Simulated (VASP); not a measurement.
Computed with PBEsol GGA, VASP's PBE PAW potentials (set 64) (plane waves; VASP).

A VASP calculation is set up with these files.

**KPOINTS**
```
Automatic mesh
0
Gamma
6 6 4
0 0 0
```

### INCAR
```
ALGO  =  Normal
EDIFF  =  1E-7
ENCUT  =  480
GGA  =  PS
ISIF  =  2
ISMEAR  =  0
LASPH  =  .True.
LCHARG  =  .False.
LMAXMIX  =  4
LREAL  =  .False.
LWAVE  =  .False.
NELM  =  100
PREC  =  Accurate
SIGMA  =  0.05
SYSTEM  =  SnS2
```

POSCAR:
```
SnS2
6.0174660
  0.3035799269  -0.5258159036   0.0000000000
  0.3035799269   0.5258159036   0.0000000000
  0.0000000000   0.0000000000   0.9999999827
Sn S
1 2
Cartesian
 -0.0249274363   0.0000000000   0.0000000000
  0.3035799269   0.1752723184   0.2449533726
  0.3035799269  -0.1752723184   0.7550466102
```

POTCAR, in this order: Sn_d S (PBE.64 set). Program: vasp_std.

Q: What will the output report for the number of irreducible k-points (NKPTS), number of bands (NBANDS), largest plane-wave count, number of space-group operations, FFT grid (NGX, NGY, NGZ)?

A: 
```
Item                                          Result
--------------------------------------  ------------
number of irreducible k-points (NKPTS)            47
number of bands (NBANDS)                          17
largest plane-wave count                        1695
number of space-group operations                   2
FFT grid (NGX, NGY, NGZ)                28 × 28 × 48
```

The compound is SnS2 in the 1T layered structure. This cell was strained or had an atom moved on purpose.
